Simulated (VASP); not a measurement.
CsH (space group Pm-3m): the band gap from VASP (plane waves, PAW) at several levels of theory. Gaps are without spin-orbit coupling. Each level names its cell: its own relaxed one, PBE's, or the starting one. A gap is the smallest over the k-mesh and a band path; hybrids may have named points in place of the path, and GW has the mesh alone.

```json
[
 {"level": "PBEsol (own cell)", "band gap (eV)": "2.49"},
 {"level": "r2SCAN (own cell)", "band gap (eV)": "3.15"},
 {"level": "HSE06 (PBE cell)", "band gap (eV)": "3.54"}
]
```

The cell of the PBEsol (own cell) run:

```cif
data_HCs
_chemical_formula_sum 'Cs1 H1'
_space_group_name_H-M_alt 'P 1'
_space_group_IT_number 1
_cell_length_a 3.72420
_cell_length_b 3.72420
_cell_length_c 3.72420
_cell_angle_alpha 90.000
_cell_angle_beta 90.000
_cell_angle_gamma 90.000
loop_
_space_group_symop_operation_xyz
  'x, y, z'
loop_
_atom_site_label
_atom_site_type_symbol
_atom_site_fract_x
_atom_site_fract_y
_atom_site_fract_z
_atom_site_occupancy
Cs1 Cs 0.00000 0.00000 0.00000 1
H1 H 0.50000 0.50000 0.50000 1
```

Only levels that ran to the end are used. Left out are those held back, those with too coarse a band path, GW runs whose mesh misses a band edge, hybrids' fits of cells that aren't cubic and levels without matching references; a question may draw on a part of the rest.

The structure comes from a computed database's CsH entry (Pm-3m); how it stands against other phases isn't given here.
